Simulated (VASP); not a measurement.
Level of theory: PBE GGA, VASP's PBE PAW potentials (set 64) (plane waves; VASP 6.6.1).

The input files of a VASP run:

**POSCAR**
```
SnSe
1
   11.9257440000     0.0000000000     0.0000000000
    0.0000000000     4.2186780000     0.0000000000
    0.0000000000     0.0000000000     4.8062100000
Sn Se
4 4
Direct
  0.6187900000   0.7500000000   0.3765500000
  0.3812100000   0.2500000000   0.6234500000
  0.8812100000   0.2500000000   0.8765500000
  0.1187900000   0.7500000000   0.1234500000
  0.1485500000   0.2500000000   0.5091800000
  0.8514500000   0.7500000000   0.4908200000
  0.3514500000   0.7500000000   0.0091800000
  0.6485500000   0.2500000000   0.9908200000
```

**INCAR**
```
SYSTEM = SnSe
PREC = Accurate
ENCUT = 300
EDIFF = 1E-6
NELM = 100
ALGO = Normal
LREAL = .FALSE.
LASPH = .TRUE.
ISMEAR = 0
SIGMA = 0.01
GGA = PE
LMAXMIX = 4
LWAVE = .FALSE.
LCHARG = .FALSE.
ISIF = 2
```

File KPOINTS:
```
Automatic mesh
0
Gamma
1 3 3
0 0 0
```

POTCAR, in this order: Sn_d Se (PBE.64 set). Program: vasp_std.

The run wrote:

### OUTCAR
```
 ion  position               nearest neighbor table
   1  0.619  0.750  0.377-   6 2.83   8 2.83   8 2.83   2 3.73   2 3.73
   2  0.381  0.250  0.623-   5 2.83   7 2.83   7 2.83   1 3.73   1 3.73
   3  0.881  0.250  0.877-   8 2.83   6 2.83   6 2.83   4 3.73   4 3.73
   4  0.119  0.750  0.123-   7 2.83   5 2.83   5 2.83   3 3.73   3 3.73
   5  0.149  0.250  0.509-   2 2.83   4 2.83   4 2.83
   6  0.851  0.750  0.491-   1 2.83   3 2.83   3 2.83
   7  0.351  0.750  0.009-   4 2.83   2 2.83   2 2.83
   8  0.649  0.250  0.991-   3 2.83   1 2.83   1 2.83
  LATTYP: Found a simple orthorhombic cell.
 ALAT       =     4.2186780000
 B/A-ratio  =     1.1392692213
 C/A-ratio  =     2.8268912678
 Subroutine PRICEL returns:
 Original cell was already a primitive cell.
 Subroutine GETGRP returns: Found  8 space group operations
The static configuration has the point symmetry S_2 .
 The point group associated with its full space group is D_2h.
The dynamic configuration has the point symmetry S_2 .
 Subroutine INISYM returns: Found  8 space group operations
 Subroutine IBZKPT returns following result:
 Found      4 irreducible k-points:

 Following reciprocal coordinates:
            Coordinates               Weight
  0.000000  0.000000  0.000000      1.000000
  0.000000  0.333333  0.000000      2.000000
  0.000000  0.000000  0.333333      2.000000
  0.000000  0.333333  0.333333      4.000000
   k-points           NKPTS =      4   k-points in BZ     NKDIM =      4   number of bands    NBANDS=     48
   number of dos      NEDOS =    301   number of ions     NIONS =      8
   total plane-waves  NPLWV =  47040
   dimension x,y,z NGX =    70 NGY =   24 NGZ =   28
   dimension x,y,z NGXF=   140 NGYF=   48 NGZF=   56
   ions per type =               4   4
   PREC   = accura    normal or accurate (medium, high low for compatibility)
   ISTART =      0    job   : 0-new  1-cont  2-samecut
   ICHARG =      2    charge: 1-file 2-atom 10-const
   ISPIN  =      1    spin polarized calculation?
   LNONCOLLINEAR =      F non collinear calculations
   LSORBIT =      F    spin-orbit coupling
   INIWAV =      1    electr: 0-lowe 1-rand  2-diag
   ENCUT  =  300.0 eV  22.05 Ry    4.70 a.u.  16.84  5.96  6.79*2*pi/ulx,y,z
   NELM   =    100;   NELMIN=  2; NELMDL= -5     # of ELM steps
   EDIFF  = 0.1E-05   stopping-criterion for ELM
   LREAL  =      F    real-space projection
   NLSPLINE    = F    spline interpolate recip. space projectors
   LMAXMIX     =    4 max onsite mixed and CHGCAR
   VOSKOWN=      0    Vosko Wilk Nusair interpolation
   EDIFFG = 0.1E-04   stopping-criterion for IOM
   NSW    =      0    number of steps for IOM
   NBLOCK =      1;   KBLOCK =      1    inner block; outer block
   IBRION =     -1    ionic relax: 0-MD 1-quasi-New 2-CG
   NFREE  =      0    steps in history (QN), initial steepest desc. (CG)
   ISIF   =      2    stress and relaxation
   ISYM   =      2    0-nonsym 1-usesym 2-fastsym
   TEIN   =    0.0    initial temperature
   TEBEG  =    0.0;   TEEND  =   0.0 temperature during run
   SMASS  =  -3.00    Nose mass-parameter (am)
   PSTRESS=    0.0 pullay stress
   NELECT =      80.0000    total number of electrons
   EFERMI =   0.00;   METHOD = LEGACY
   ISMEAR =     0;   SIGMA  =   0.01  broadening in eV -4-tet -1-fermi 0-gaus
   IALGO  =     38    algorithm
   LDIAG  =      T    sub-space diagonalisation (order eigenvalues)
   IMIX   =      4    mixing-type and parameters
     AMIX     =   0.40;   BMIX     =  1.00
     AMIX_MAG =   1.60;   BMIX_MAG =  1.00
     AMIN     =   0.10
   GGA     = PE    functional components
   VOSKOWN =     0    Vosko Wilk Nusair interpolation
   LHFCALC =     F    Hartree Fock is set to
   LHFONE  =     F    Hartree Fock one center treatment
   AEXX    =    0.0000 exact exchange contribution
   IVDW    =     0    specifies the selected vdW correction
...
```

File OSZICAR:
```
       N       E                     dE             d eps       ncg     rms          rms(c)
DAV:   1     0.680998151748E+03    0.68100E+03   -0.27931E+04   408   0.146E+03
DAV:   2     0.687472686577E+02   -0.61225E+03   -0.59632E+03   408   0.438E+02
DAV:   3    -0.285249161572E+02   -0.97272E+02   -0.92674E+02   480   0.166E+02
DAV:   4    -0.332468157789E+02   -0.47219E+01   -0.46833E+01   448   0.392E+01
DAV:   5    -0.333852385590E+02   -0.13842E+00   -0.13836E+00   456   0.682E+00    0.611E+00
DAV:   6    -0.323707846049E+02    0.10145E+01   -0.22100E+00   536   0.611E+00    0.379E+00
DAV:   7    -0.323723288855E+02   -0.15443E-02   -0.63587E-01   472   0.241E+00    0.172E+00
DAV:   8    -0.323741322141E+02   -0.18033E-02   -0.56197E-02   504   0.148E+00    0.360E-01
DAV:   9    -0.323742709616E+02   -0.13875E-03   -0.91766E-03   456   0.597E-01    0.137E-01
DAV:  10    -0.323745720872E+02   -0.30113E-03   -0.12313E-03   464   0.147E-01    0.751E-02
DAV:  11    -0.323746851563E+02   -0.11307E-03   -0.27429E-04   496   0.821E-02    0.180E-02
DAV:  12    -0.323746770167E+02    0.81396E-05   -0.32740E-05   440   0.262E-02    0.678E-03
DAV:  13    -0.323746791981E+02   -0.21814E-05   -0.69258E-06   360   0.138E-02    0.211E-03
DAV:  14    -0.323746791161E+02    0.82009E-07   -0.54878E-07   288   0.558E-03
   1 F= -.32374679E+02 E0= -.32374679E+02  d E =-.583883E-67
```

**OUTCAR**
```
------------------------ aborting loop because EDIFF is reached ----------------------------------------
  FORCE on cell =-STRESS in cart. coord.  units (eV):
  Direction    XX          YY          ZZ          XY          YZ          ZX
  --------------------------------------------------------------------------------------
  Total       -1.5250908     -1.5858499     -3.5953676      0.0000000      0.0000000      0.0000000
  in kB      -10.1051244    -10.5077094    -23.8226068      0.0000000      0.0000000      0.0000000
  external PRESSURE =     -14.8118136 kB  Pullay stress =       0.0000000 kB
  volume of cell :      241.80
      direct lattice vectors                 reciprocal lattice vectors
    11.925744000  0.000000000  0.000000000     0.083852211  0.000000000  0.000000000
     0.000000000  4.218678000  0.000000000     0.000000000  0.237041083  0.000000000
     0.000000000  0.000000000  4.806210000     0.000000000  0.000000000  0.208064150
 POSITION                                       TOTAL-FORCE (eV/Angst)
 -----------------------------------------------------------------------------------
      7.37953      3.16401      1.80978         0.336923      0.000000     -0.208152
      4.54621      1.05467      2.99643        -0.336923      0.000000      0.208152
     10.50908      1.05467      4.21288        -0.336923     -0.000000     -0.208152
      1.41666      3.16401      0.59333         0.336923      0.000000      0.208152
      1.77157      1.05467      2.44723         0.039350     -0.000000     -0.271795
     10.15417      3.16401      2.35898        -0.039350      0.000000      0.271795
      4.19130      3.16401      0.04412        -0.039350     -0.000000     -0.271795
      7.73444      1.05467      4.76209         0.039350     -0.000000      0.271795
 -----------------------------------------------------------------------------------
    total drift:                               -0.000000      0.000000      0.000000
  FREE ENERGIE OF THE ION-ELECTRON SYSTEM (eV)
  ---------------------------------------------------
  free  energy   TOTEN  =       -32.3746791161 eV

  energy  without entropy=      -32.3746791161  energy(sigma->0) =      -32.37467912
```
(Selected blocks of OUTCAR.)

At this cut-off the stress carries a Pulay error, which pulls relaxed volumes low.

The structure comes from a computed database's SnSe entry (Pnma); how it stands against other phases isn't given here. The cell was not relaxed at this level. The k-mesh is coarse (spacing up to 0.53 per Å, 2π included), so the numbers may not be converged in it.
